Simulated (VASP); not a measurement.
# SrInH3 (P4mm) in VASP: notebook

Runs on SrInH3. Level: PBE+D3(BJ). Tasks: single point, relaxation of cell and atoms.

All numbers are computed with VASP 6.6.1; they aren't measurements. Logs are shortened: lines on timing, memory, paths and dates and some standing lists are left out, and cuts for length are marked.

## Step 1: The cell of the first run

The structure is tetragonal, space group P4mm (No. 99). Conventional cell: a = 3.953 Å, b = 3.953 Å, c = 4.866 Å, α = 90.00°, β = 90.00°, γ = 90.00°. Within 3.0 Å of Sr (site symmetry 4mm) lie 6 H at 2.30 to 2.53 Å. Within 3.0 Å of In (site symmetry 4mm) lie 8 H at 2.30 to 2.80 Å. Within 3.0 Å of H (site symmetry 2mm) lie 2 Sr at 2.30 Å and 2 In at 2.30 Å and 6 H at 2.40 to 2.80 Å. Within 3.1 Å of H (site symmetry 4mm) lie 2 Sr at 2.34 to 2.53 Å and 4 H at 2.40 Å and 4 In at 2.80 Å.

## Step 2: Single point, PBE+D3(BJ)

The input, INCAR:

```
SYSTEM = SrInH3
PREC = Accurate
ENCUT = 520
EDIFF = 1E-6
ISMEAR = 0
SIGMA = 0.02
LREAL = .False.
LASPH = .True.
NELM = 100
ALGO = Normal
ISIF = 2
LWAVE = .False.
LCHARG = .False.
GGA = PE
IVDW = 12
NBANDS = 21
```

The input, KPOINTS:

```
Automatic mesh
0
Gamma
  10 10 8
  0 0 0
```

The input, POSCAR:

```
SrInH3
1.0
    3.9532670806      0.0000000000      0.0000000000
    0.0000000000      3.9532670806      0.0000000000
    0.0000000000      0.0000000000      4.8662209273
Sr In H
1 1 3
Direct
    0.5000000000      0.5000000000      0.5439530319
    0.0000000000      0.0000000000      0.0617368997
    0.0000000000      0.5000000000      0.3031414482
    0.5000000000      0.0000000000      0.3031414482
    0.5000000000      0.5000000000      0.0243458452
```

Potentials or basis: VASP PAW PBE potentials, release 64 (Sr_sv, In_d, H).

On the command line:

```console
$ cat potpaw_PBE.64/Sr_sv/POTCAR potpaw_PBE.64/In_d/POTCAR potpaw_PBE.64/H/POTCAR > POTCAR
$ mpirun -np 1 vasp_std > vasp.out
```

OUTCAR:

```text
SYSTEM = SrInH3
   PREC = Accurate
   ENCUT = 520
   EDIFF = 1E-6
   ISMEAR = 0
   LREAL = .False.
   LASPH = .True.
   NELM = 100
   ISIF = 2
   GGA = PE
   IVDW = 12
 IVDW          = 12

 ion  position               nearest neighbor table
   1  0.500  0.500  0.544-   3 2.30   4 2.30   4 2.30   3 2.30   5 2.34   5 2.53   2 3.65   2 3.65
                             2 3.65   2 3.65   2 3.76   2 3.76   2 3.76   2 3.76
   2  0.000  0.000  0.062-   3 2.30   4 2.30   3 2.30   4 2.30   1 3.65   1 3.65   1 3.65   1 3.65
                             1 3.76   1 3.76   1 3.76   1 3.76
   3  0.000  0.500  0.303-   1 2.30   1 2.30   2 2.30   2 2.30
   4  0.500  0.000  0.303-   1 2.30   1 2.30   2 2.30   2 2.30
   5  0.500  0.500  0.024-   1 2.34   1 2.53

  LATTYP: Found a simple tetragonal cell.
 ALAT       =     3.9532670806
 C/A-ratio  =     1.2309365464

  Lattice vectors:

 A1 = (   3.9532670806,   0.0000000000,   0.0000000000)
 A2 = (   0.0000000000,   3.9532670806,   0.0000000000)
 A3 = (   0.0000000000,   0.0000000000,   4.8662209273)

Analysis of symmetry for initial positions (statically):
=====================================================================
 Subroutine PRICEL returns:
 Original cell was already a primitive cell.

 Routine SETGRP: Setting up the symmetry group for a
 simple tetragonal supercell.

 Subroutine GETGRP returns: Found  8 space group operations
 (whereof  8 operations were pure point group operations)
 out of a pool of 16 trial point group operations.

The static configuration has the point symmetry C_4v.

Analysis of symmetry for dynamics (positions and initial velocities):
=====================================================================
 Subroutine PRICEL returns:
 Original cell was already a primitive cell.

 Routine SETGRP: Setting up the symmetry group for a
 simple tetragonal supercell.

 Subroutine GETGRP returns: Found  8 space group operations
 (whereof  8 operations were pure point group operations)
 out of a pool of 16 trial point group operations.

The dynamic configuration has the point symmetry C_4v.

 Subroutine INISYM returns: Found  8 space group operations
 (whereof  8 operations are pure point group operations),
 and found     1 'primitive' translations

----------------------------------------------------------------------------------------

                                     Primitive cell

  volume of cell :      76.0509

  direct lattice vectors                    reciprocal lattice vectors
     3.953267081  0.000000000  0.000000000     0.252955335  0.000000000  0.000000000
     0.000000000  3.953267081  0.000000000     0.000000000  0.252955335  0.000000000
     0.000000000  0.000000000  4.866220927     0.000000000  0.000000000  0.205498274

  length of vectors
     3.953267081  3.953267081  4.866220927     0.252955335  0.252955335  0.205498274

  position of ions in fractional coordinates (direct lattice)
     0.500000000  0.500000000  0.543953032
     0.000000000  0.000000000  0.061736900
     0.000000000  0.500000000  0.303141448
     0.500000000  0.000000000  0.303141448
     0.500000000  0.500000000  0.024345845

  ion indices of the primitive-cell ions
   primitive index   ion index
                 1           1
                 2           2
                 3           3
                 4           4
                 5           5

----------------------------------------------------------------------------------------

 KPOINTS: Automatic mesh

Automatic generation of k-mesh.
 Grid dimensions read from file:
 generate k-points for:   10   10    8

 Generating k-lattice:

  Cartesian coordinates                     Fractional coordinates (reciprocal lattice)
     0.025295534  0.000000000  0.000000000     0.100000000  0.000000000  0.000000000
     0.000000000  0.025295534  0.000000000     0.000000000  0.100000000  0.000000000
     0.000000000  0.000000000  0.025687284     0.000000000  0.000000000  0.125000000

  Length of vectors
     0.025295534  0.025295534  0.025687284

  Shift w.r.t. Gamma in fractional coordinates (k-lattice)
     0.000000000  0.000000000  0.000000000

 Subroutine IBZKPT returns following result:
 ===========================================

 Found    105 irreducible k-points:

 Following reciprocal coordinates:
            Coordinates               Weight
  0.000000  0.000000  0.000000      1.000000
  0.100000  0.000000  0.000000      4.000000
  0.200000  0.000000  0.000000      4.000000
  0.300000  0.000000  0.000000      4.000000
  0.400000  0.000000  0.000000      4.000000
  0.500000  0.000000  0.000000      2.000000
[... 16 lines left out ...]
  0.100000  0.000000  0.125000      8.000000
  0.200000  0.000000  0.125000      8.000000
 [... further k-points ...]
   k-points           NKPTS =    105   k-points in BZ     NKDIM =    105   number of bands    NBANDS=     21
   number of dos      NEDOS =    301   number of ions     NIONS =      5
   total plane-waves  NPLWV =  32400
   dimension x,y,z NGX =    30 NGY =   30 NGZ =   36
   dimension x,y,z NGXF=    60 NGYF=   60 NGZF=   72
   ions per type =               1   1   3
   NGX,Y,Z   is equivalent  to a cutoff of  12.62, 12.62, 12.30 a.u.
   NGXF,Y,Z  is equivalent  to a cutoff of  25.23, 25.23, 24.60 a.u.
 SYSTEM =  SrInH3
   PREC   = accura    normal or accurate (medium, high low for compatibility)
   ISTART =      0    job   : 0-new  1-cont  2-samecut
   ICHARG =      2    charge: 1-file 2-atom 10-const
   ISPIN  =      1    spin polarized calculation?
   LNONCOLLINEAR =      F non collinear calculations
   LSORBIT =      F    spin-orbit coupling
   LASPH  =      T    aspherical Exc in radial PAW
   ENCUT  =  520.0 eV  38.22 Ry    6.18 a.u.   7.35  7.35  9.05*2*pi/ulx,y,z
   NELM   =    100;   NELMIN=  2; NELMDL= -5     # of ELM steps
   EDIFF  = 0.1E-05   stopping-criterion for ELM
   LREAL  =      F    real-space projection
   EDIFFG = 0.1E-04   stopping-criterion for IOM
   NSW    =      0    number of steps for IOM
   IBRION =     -1    ionic relax: 0-MD 1-quasi-New 2-CG
   NFREE  =      0    steps in history (QN), initial steepest desc. (CG)
   ISIF   =      2    stress and relaxation
   ISYM   =      2    0-nonsym 1-usesym 2-fastsym
   POTIM  = 0.5000    time-step for ionic-motion
   TEBEG  =    0.0;   TEEND  =   0.0 temperature during run
   PSTRESS=    0.0 pullay stress
   NELECT =      26.0000    total number of electrons
   NUPDOWN=      -1.0000    fix difference up-down
   EMIN   =  10.00;   EMAX   =-10.00  energy-range for DOS
   EFERMI =   0.00;   METHOD = LEGACY
   ISMEAR =     0;   SIGMA  =   0.02  broadening in eV -4-tet -1-fermi 0-gaus
   EFERMI_NEDOS =   21; number of points for ismear=-14 and -15
   IALGO  =     38    algorithm
   IMIX   =      4    mixing-type and parameters
     AMIX     =   0.40;   BMIX     =  1.00
     AMIX_MAG =   1.60;   BMIX_MAG =  1.00
  volume/ion in A,a.u.               =      15.21       102.64
  Fermi-wavevector in a.u.,A,eV,Ry     =   1.144716  2.163200 17.828743  1.310376
  Thomas-Fermi vector in A             =   2.281407
   LORBIT       =      0    0 simple, 1 ext, 2 COOP (PROOUT), +10 PAW based schemes
   GGA     = PE    functional components
   LHFCALC =     F    Hartree Fock is set to
   AEXX    =    0.0000 exact exchange contribution
   IVDW    =    12    specifies the selected vdW correction
   LEPSILON=     F    determine dielectric tensor
   LRPA    =     F    only Hartree local field effects (RPA)
 non-spin polarized calculation
 Gauss-broadening in eV      SIGMA  =   0.02
  energy-cutoff  :      520.00
  volume of cell :       76.05
 maximum number of plane-waves:      2074
 NGX is ok and might be reduce to    30
   NGX = 15   NGY = 15   NGZ = 19

 number of electron      26.0000011 magnetization

 Free energy of the ion-electron system (eV)
  ---------------------------------------------------
  ext. energy  EPLUGINS =         0.00000000
  ---------------------------------------------------
  free energy    TOTEN  =       -14.51837769 eV

  energy without entropy =      -14.51822968  energy(sigma->0) =      -14.51830368

 E-fermi :   3.1479     XC(G=0):  -9.1580

 val. band max:        3.1282217759   @ k =   0.1000   0.0000   0.2500
 cond. band min:       3.1625741753   @ k =   0.5000   0.3000   0.3750
 fundamental gap:      0.0343523994
 Fermi energy:         3.1478742697

 k-point     1 :       0.0000    0.0000    0.0000
  band No.  band energies     occupation
      1     -31.2866      2.00000
      2     -13.3449      2.00000
      3     -13.3094      2.00000
      4     -13.3094      2.00000
      5     -10.9190      2.00000
      6     -10.8462      2.00000
[... 13 lines left out ...]
     20       9.6183      0.00000
     21      11.0130      0.00000

 k-point     2 :       0.1000    0.0000    0.0000
  band No.  band energies     occupation
      1     -31.2851      2.00000
      2     -13.3535      2.00000
      3     -13.3295      2.00000
      4     -13.3074      2.00000
      5     -10.9126      2.00000
      6     -10.8433      2.00000
[... 13 lines left out ...]
     20       9.5781      0.00000
     21      10.7291      0.00000

 k-point     3 :       0.2000    0.0000    0.0000
  band No.  band energies     occupation
      1     -31.2810      2.00000
      2     -13.4290      2.00000
      3     -13.3276      2.00000
      4     -13.3023      2.00000
      5     -10.8978      2.00000
      6     -10.8360      2.00000
[... 13 lines left out ...]
     20       9.5958      0.00000
     21      10.7641      0.00000
[... 457 lines left out ...]
 k-point    23 :       0.1000    0.0000    0.1250
  band No.  band energies     occupation
      1     -31.2848      2.00000
      2     -13.3619      2.00000
      3     -13.3343      2.00000
      4     -13.3076      2.00000
      5     -10.9124      2.00000
      6     -10.8416      2.00000
[... 13 lines left out ...]
     20       9.6817      0.00000
     21      10.6173      0.00000

 k-point    24 :       0.2000    0.0000    0.1250
  band No.  band energies     occupation
      1     -31.2807      2.00000
      2     -13.4290      2.00000
      3     -13.3390      2.00000
      4     -13.3021      2.00000
      5     -10.8976      2.00000
      6     -10.8361      2.00000
[... 13 lines left out ...]
     20       9.8358      0.00000
     21      10.5484      0.00000

 [... further k-points ...]

------------------------ aborting loop because EDIFF is reached ----------------------------------------

 Edisp (eV)   -0.80118

 E8    (eV) :    -0.3654

  FORCE on cell =-STRESS in cart. coord.  units (eV):
  Direction    XX          YY          ZZ          XY          YZ          ZX
  --------------------------------------------------------------------------------------
  -------------------------------------------------------------------------------------
  Total       0.00831     0.00831     0.03547     0.00000     0.00000     0.00000
  in kB       0.17500     0.17500     0.74722     0.00000     0.00000     0.00000
  external pressure =        0.37 kB  Pullay stress =        0.00 kB

 VOLUME and BASIS-vectors are now :
 -----------------------------------------------------------------------------
  energy-cutoff  :      520.00
  volume of cell :       76.05
      direct lattice vectors                 reciprocal lattice vectors
     3.953267081  0.000000000  0.000000000     0.252955335  0.000000000  0.000000000
     0.000000000  3.953267081  0.000000000     0.000000000  0.252955335  0.000000000
     0.000000000  0.000000000  4.866220927     0.000000000  0.000000000  0.205498274

 POSITION                                       TOTAL-FORCE (eV/Angst)
 -----------------------------------------------------------------------------------
      1.97663      1.97663      2.64700         0.000000     -0.000000      0.014483
      0.00000      0.00000      0.30043         0.000000     -0.000000     -0.003721
      0.00000      1.97663      1.47515         0.000000      0.000000     -0.007496
      1.97663      0.00000      1.47515         0.000000      0.000000     -0.007496
      1.97663      1.97663      0.11847         0.000000      0.000000      0.004231
 -----------------------------------------------------------------------------------
    total drift:                                0.000000      0.000000     -0.000075

  FREE ENERGIE OF THE ION-ELECTRON SYSTEM (eV)
  ---------------------------------------------------
  free  energy   TOTEN  =       -15.3195590986 eV

  energy  without entropy=      -15.3194110925  energy(sigma->0) =      -15.31948510
```

It took 92 s on 1 thread of Intel Xeon 6975P-C (Granite Rapids), shared host; peak memory 0.32 GiB.

What came out:

| Property | Result |
| --- | --- |
| Free energy | -15.3196 eV |
| Pressure | 0.0 GPa |
| Largest force | 0.014 eV/Å |
| Band gap on the k mesh | zero (bands 13 and 14 overlap by 1.34 eV) |
| Dispersion energy per atom | -0.160 eV |

Forces in eV/Å, atoms in the order of the input:
```
Sr   0.000  0.000  0.014
In   0.000  0.000 -0.004
H    0.000  0.000 -0.007
H    0.000  0.000 -0.007
H    0.000  0.000  0.004
```

Caveat: spin-orbit coupling is left out, which moves the levels of the heavy elements.

## Step 3: Relaxation of cell and atoms, PBE+D3(BJ)

The input, INCAR:

```
SYSTEM = SrInH3
  PREC = Accurate
  ENCUT = 600
  EDIFF = 1E-6
  ISMEAR = 0
  SIGMA = 0.02
  LREAL = .FALSE.
  LASPH = .TRUE.
  NELM = 80
  ALGO = Normal
  ISIF = 3
  LWAVE = .FALSE.
  LCHARG = .FALSE.
  GGA = PE
  IVDW = 12
  IBRION = 2
  NSW = 80
  EDIFFG = -0.001
```

The input, KPOINTS:

```
Automatic mesh
0
G
  10 10 8
  0 0 0
```

The input, POSCAR:

```
SrInH3
1.0
    3.9557882988      0.0000000000      0.0000000000
    0.0000000000      3.9557882988      0.0000000000
    0.0000000000      0.0000000000      4.8645614231
Sr In H
1 1 3
Direct
    0.5000000000      0.5000000000      0.5437833168
    0.0000000000      0.0000000000      0.0619832158
    0.0000000000      0.5000000000      0.3031780488
    0.5000000000      0.0000000000      0.3031780488
    0.5000000000      0.5000000000      0.0241960430
```

Potentials or basis: VASP PAW PBE potentials, release 64 (Sr_sv, In_d, H).

On the command line:

```console
$ cat potpaw_PBE.64/Sr_sv/POTCAR potpaw_PBE.64/In_d/POTCAR potpaw_PBE.64/H/POTCAR > POTCAR
$ mpirun -np 1 vasp_std > vasp.out
```

Run time: 5.4 min. Hardware: 1 thread of Intel Xeon 6975P-C (Granite Rapids), shared host; peak memory 0.36 GiB.

Results (log left out):

- Free energy: -15.3206 eV
- Relaxed volume: 15.25 Å³/atom
- Relaxed cell: a = 3.956 Å, b = 3.956 Å, c = 4.872 Å, α = 90.00°, β = 90.00°, γ = 90.00°
- Space group after relaxing (to 0.1 Å): P4mm (No. 99)
- Energy gained by relaxing: 0.0 meV/atom
- Ionic steps: 15
- Pressure after relaxing: 0.0 GPa
- Band gap on the k mesh: zero (bands 13 and 14 overlap by 1.33 eV)
- Dispersion energy per atom: -0.160 eV

Final structure:
```
Sr In H
1.0
     3.95644    0.00000    0.00000
     0.00000    3.95644    0.00000
     0.00000    0.00000    4.87156
Sr In H
1 1 3
Direct
  0.50000 0.50000 0.54413
  0.00000 0.00000 0.06171
  0.00000 0.50000 0.30299
  0.50000 0.00000 0.30299
  0.50000 0.50000 0.02449
```

Levels at points of the mesh, in eV from the Fermi level:
```
           k point  band 9  band 10  band 11  band 12  band 13  band 14  band 15  band 16  band 17
(0.00, 0.00, 0.00)  -13.94    -7.78    -2.14    -1.92     0.10     2.48     3.43     3.43     5.35
(0.50, 0.00, 0.00)  -13.94    -5.54    -5.16    -1.34    -1.07     3.12     3.87     4.03     4.92
(0.50, 0.50, 0.00)  -13.92    -3.63    -3.43    -3.43    -2.54     2.09     2.09     3.05     3.75
(0.00, 0.00, 0.50)  -13.94    -6.99    -3.66    -2.06     0.86     2.56     2.56     4.07     4.40
(0.50, 0.00, 0.50)  -13.94    -5.60    -4.34    -1.57    -1.29     2.95     3.14     4.29     4.75
(0.50, 0.50, 0.50)  -13.92    -3.65    -3.65    -2.92    -1.47    -0.46     2.24     2.24     4.83
```

Caveat: spin-orbit coupling is left out, which moves the levels of the heavy elements.
